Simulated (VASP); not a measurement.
## TiPbO$_{3}$ (space group P4mm): computed properties

Calculation: PBEsol GGA, VASP's PBE PAW potentials (set 64) (plane waves; VASP 6.6.1).

| Item | Value |
|---|---|
| space group | P4mm (99) |
| cell | a = 3.881 Å, b = 3.881 Å, c = 4.160 Å, α = 90.00°, β = 90.00°, γ = 90.00° |
| volume per atom | 12.53 Å^3/atom |
| band gap (over mesh and band path) | 1.64 eV |
| smallest direct gap (over mesh and band path) | 2.12 eV |
| band-edge character without spin-orbit coupling | indirect, X to Γ-Z at 0.89 |
| band gap with spin-orbit coupling | 1.63 eV |
| density | 8.03 g/cm³ |
| optical Γ-point spectrum | 84 (×2), 146, 202 (×2), 272 (×2), 275, 350, 495 (×2), 644 cm⁻¹ |

Space group P4mm (No. 99); a = 3.8812 Å, b = 3.8812 Å, c = 4.1598 Å, α = 90.00°, β = 90.00°, γ = 90.00°

```csv
atom,site,symmetry,x,y,z
Pb,1a,4mm,0.0000,0.0000,0.0004
Ti,1b,4mm,0.5000,0.5000,0.5376
O,1b,4mm,0.5000,0.5000,0.1101
O,2c,2mm.,0.0000,0.5000,0.6165
```

Unless said otherwise, spin-orbit coupling is left out, though it shifts the bands of the heavy elements here.

The structure comes from a measured TiPbO3 entry (P4mm) of the Crystallography Open Database, whose conditions weren't checked. It was relaxed first. Symmetry was kept, so distortions that lower it aren't found.
